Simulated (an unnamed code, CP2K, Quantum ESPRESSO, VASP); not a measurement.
Code comparison for Sn (P-1, 2 atoms in the cell)

Self-consistent single point, at a second geometry (atoms moved at random). First geometry:

```
CELL_PARAMETERS angstrom
      0.00000     3.24450     3.24450
      3.24450     0.00000     3.24450
      3.24450     3.24450     0.00000
ATOMIC_POSITIONS crystal
  Sn 0.00000 0.00000 0.00000
  Sn 0.25000 0.25000 0.25000
```

Second geometry:
```
CELL_PARAMETERS angstrom
      0.00000     3.24450     3.24450
      3.24450     0.00000     3.24450
      3.24450     3.24450     0.00000
ATOMIC_POSITIONS crystal
  Sn 0.99587 0.00737 0.99978
  Sn 0.25413 0.24263 0.25022
```

Shared settings, as the unnamed code writes them: kpoints.mp_grid.grid = 9 9 9; scf.occupations.method = fermi_dirac; scf.occupations.width = 0.05 eV. Potentials and cutoffs stand in the table.

| code | model | ΔF from the first geometry (meV/atom) | pressure (GPa) | largest force (eV/Å) | cutoff |
|---|---|---|---|---|---|
| unnamed code | PBE, default PAW files | 6.4 | 3.31 | 0.427 | default |
| Quantum ESPRESSO | PBE, GBRV 1.5 ultrasoft (PBE) pseudopotentials | 6.4 | 3.20 | 0.427 | 40 Ry |
| CP2K | PBE, GPW, DZVP-MOLOPT-SR-GTH basis, GTH-PBE potentials (GTH_POTENTIALS) | 6.6 | 3.66 | 0.440 | grid 400 Ry |
| VASP | PBE, VASP's PBE PAW potentials (set 64) | 6.4 | 2.97 | 0.427 | 300 eV |

The spread over the programs that give each value: ΔF from the first geometry within 0.2 meV/atom; pressure within 0.69 GPa; largest force within 0.013 eV/Å.

CP2K uses small atom-centred bases, whose incompleteness enters pressures, forces and empty levels differently from a plane-wave cutoff. The unnamed code's pressure is given at a fixed set of plane waves, as the other plane-wave codes print theirs.

VASP's run is marked for a possible Pulay error in its stress at this cutoff; no cutoff test was made.

The starting cell has typed, rounded lattice constants, without a prior relaxation at this level. For this run, on top of that: atoms moved at random.

Left out of this page: Elk and SIESTA (not drawn, or without a comparable value).

Keys are those of the unnamed code.
